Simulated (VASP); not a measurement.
# TlB2 (P6/mmm) in VASP: further runs, part 2 of 2

VASP 6.6.1.

### Step 4. Relaxation of cell and atoms, PBEsol

This run uses another cell than the first one, of 13.32 Å³/atom.

INCAR reads:

```
SYSTEM = TlB2
  PREC = Accurate
  ENCUT = 600
  EDIFF = 1E-7
  ISMEAR = 1
  SIGMA = 0.15
  LREAL = .False.
  LASPH = .True.
  NELM = 80
  ALGO = Normal
  ISIF = 3
  LWAVE = .False.
  LCHARG = .False.
  GGA = PS
  IBRION = 2
  NSW = 80
  EDIFFG = -0.001
```

KPOINTS reads:

```
regular mesh
0
Gamma
  15 15 8
  0 0 0
```

POSCAR reads:

```
TlB2
1.0
    3.1094396687      0.0000000000      0.0000000000
   -1.5547198343      2.6928537447      0.0000000000
    0.0000000000      0.0000000000      4.7715964936
Tl B
1 2
Direct
    0.0000000000      0.0000000000      0.0000000000
    0.3333333333      0.6666666667      0.5000000000
    0.6666666667      0.3333333333      0.5000000000
```

Potentials or basis: VASP PAW PBE potentials, release 64 (Tl_d, B).

On the command line:

```bash
cat potpaw_PBE.64/Tl_d/POTCAR potpaw_PBE.64/B/POTCAR > POTCAR
mpirun -np 1 vasp_std > vasp.out
```

OUTCAR:

```text
SYSTEM = TlB2
   PREC = Accurate
   ENCUT = 600
   EDIFF = 1E-7
   ISMEAR = 1
   LREAL = .False.
   LASPH = .True.
   NELM = 80
   ISIF = 3
   GGA = PS
   IBRION = 2
   NSW = 80
   EDIFFG = -0.001

 ion  position               nearest neighbor table
   1  0.000  0.000  0.000-   2 2.99   3 2.99   2 2.99   3 2.99   3 2.99   3 2.99   2 2.99   2 2.99
                             3 2.99   3 2.99   2 2.99   2 2.99
   2  0.333  0.667  0.500-   3 1.80   3 1.80   3 1.80   1 2.99   1 2.99   1 2.99   1 2.99   1 2.99
                             1 2.99
   3  0.667  0.333  0.500-   2 1.80   2 1.80   2 1.80   1 2.99   1 2.99   1 2.99   1 2.99   1 2.99
                             1 2.99

  LATTYP: Found a hexagonal cell.
 ALAT       =     3.1094396687
 C/A-ratio  =     1.5345518814

  Lattice vectors:

 A1 = (   3.1094396687,   0.0000000000,   0.0000000000)
 A2 = (  -1.5547198343,   2.6928537447,   0.0000000000)
 A3 = (   0.0000000000,   0.0000000000,   4.7715964936)

Analysis of symmetry for initial positions (statically):
=====================================================================
 Subroutine PRICEL returns:
 Original cell was already a primitive cell.

 Routine SETGRP: Setting up the symmetry group for a
 hexagonal supercell.

 Subroutine GETGRP returns: Found 24 space group operations
[... 178 lines left out ...]
  in kB        0.9209187      0.9209187      0.4795075      0.0000000     -0.0000000     -0.0000000
  external PRESSURE =       0.7737816 kB  Pullay stress =       0.0000000 kB
[... 61 lines left out ...]
--------------------------------------- Ionic step        3  -------------------------------------------

 number of electron      19.0000000 magnetization

 Free energy of the ion-electron system (eV)
  ---------------------------------------------------
  ext. energy  EPLUGINS =         0.00000000
  ---------------------------------------------------
  free energy    TOTEN  =       -14.56542323 eV

  energy without entropy =      -14.56449000  energy(sigma->0) =      -14.56511215

 E-fermi :   6.7793     XC(G=0): -11.4369

 val. band max:        6.7736831955   @ k =   0.2000  -0.0000   0.2500
 cond. band min:       6.7994214020   @ k =   0.1333   0.0667   0.3750
 fundamental gap:      0.0257382065
 Fermi energy:         6.7792848885

 k-point     1 :       0.0000    0.0000    0.0000
  band No.  band energies     occupation
      1      -5.4693      2.00000
      2      -5.2073      2.00000
      3      -4.8645      2.00000
      4      -4.8645      2.00000
      5      -4.1587      2.00000
      6      -4.1587      2.00000
      7       1.0884      2.00000
      8       1.8717      2.00000
      9       7.8442     -0.00000
     10       7.8442     -0.00000
     11      13.9346      0.00000
     12      13.9346      0.00000
     13      15.2220      0.00000
[... 354 lines left out ...]
  band No.  band energies     occupation
      1      -5.0847      2.00000
      2      -4.8314      2.00000
      3      -4.4842      2.00000
      4      -4.3239      2.00000
      5      -4.2586      2.00000
      6      -0.2503      2.00000
      7       0.2990      2.00000
      8       2.9851      2.00000
      9       5.9182      2.00000
     10       7.1420     -0.00331
     11       7.7355     -0.00000
     12       8.2953     -0.00000
     13      11.3363      0.00000

 [... further k-points ...]
[... 5 lines left out ...]
  --------------------------------------------------------------------------------------
  -------------------------------------------------------------------------------------
  Total       -0.0025091     -0.0025091      0.0010612     -0.0000000      0.0000000      0.0000000
  in kB       -0.1005557     -0.1005557      0.0425278     -0.0000000      0.0000000      0.0000000
  external PRESSURE =      -0.0528612 kB  Pullay stress =       0.0000000 kB
[... 18 lines left out ...]
  FREE ENERGIE OF THE ION-ELECTRON SYSTEM (eV)
  ---------------------------------------------------
  free  energy   TOTEN  =       -14.5654232329 eV

  energy  without entropy=      -14.5644899991  energy(sigma->0) =      -14.56511215

 reached required accuracy - stopping structural energy minimisation
```

CONTCAR:

```text
TlB2
   1.00000000000000
     3.1101677547265973    0.0000000000000135   -0.0000000000000000
    -1.5550838773132751    2.6934842856952166    0.0000000000000000
    -0.0000000000000000   -0.0000000000000000    4.7721782463144029
  Tl              B
     1     2
Direct
     1.0000000000000000    1.0000000000000000    0.0000000000000000
     0.3333333332999970    0.6666666667000030    0.5000000000000000
     0.6666666667000030    0.3333333332999970    0.5000000000000000

  0.00000000E+00  0.00000000E+00  0.00000000E+00
  0.00000000E+00  0.00000000E+00  0.00000000E+00
  0.00000000E+00  0.00000000E+00  0.00000000E+00
```

Wall time 79 s (1 thread of Intel Xeon Platinum 8559C (Emerald Rapids), shared host); peak memory 0.25 GiB.

What came out:

```yaml
Free_energy: -14.5654 eV
Relaxed_volume: 13.33 Å³/atom
Relaxed_cell: a = 3.110 Å, b = 3.110 Å, c = 4.772 Å, α = 90.00°, β = 90.00°, γ = 120.00°
Space_group_after_relaxing_to_0.1_Å: P6/mmm (No. 191)
Energy_gained_by_relaxing: 0.0 meV/atom
Ionic_steps: 3
Pressure_after_relaxing: 0.0 GPa
Band_gap_on_the_k_mesh: zero (an odd number of electrons rules out a gap without spin polarisation)
```

Final structure:
```xyz
3
Lattice="3.1102 0.0000 0.0000 -1.5551 2.6935 0.0000 0.0000 0.0000 4.7722" Properties=species:S:1:pos:R:3 pbc="T T T"
Tl    1.5551    2.6935    0.0000
B     0.0000    1.7957    2.3861
B     1.5551    0.8978    2.3861
```

Caveat: the PAW data sets were made with another functional, which shifts forces and pressure a little; spin-orbit coupling is left out, which moves the levels of the heavy elements.

### Step 5. Summary

| task | cell | k mesh | cutoff (eV) | smearing | gap on the mesh (eV) | pressure (GPa) |
| --- | --- | --- | --- | --- | --- | --- |
| single point | a = 3.000, b = 3.000, c = 3.240 Å, angles 90.0, 90.0, 120.0°, 3 atoms | 9 × 9 × 6 | 520 | gaussian 0.1 eV | none | 110.5 |
| single point | a = 3.109, b = 3.109, c = 4.771 Å, angles 90.0, 90.0, 120.0°, 3 atoms | 15 × 15 × 8 | 520 | methfessel-paxton 0.15 eV | none | 0.0 |
| relaxation of cell and atoms | relaxed from a = 3.109, b = 3.109, c = 4.772 Å, angles 90.0, 90.0, 120.0°, 3 atoms | 15 × 15 × 8 | 600 | methfessel-paxton 0.15 eV | none | 0.0 |

Alike in all rows: level PBEsol; potentials or basis VASP PAW PBE potentials, release 64 (Tl_d, B); no spin polarisation.

Caveats: the PAW data sets were made with another functional, which shifts forces and pressure a little; spin-orbit coupling is left out, which moves the levels of the heavy elements; the cell stands under pressure (at least some runs).

Absolute energies hang on the potentials; compare differences alone.
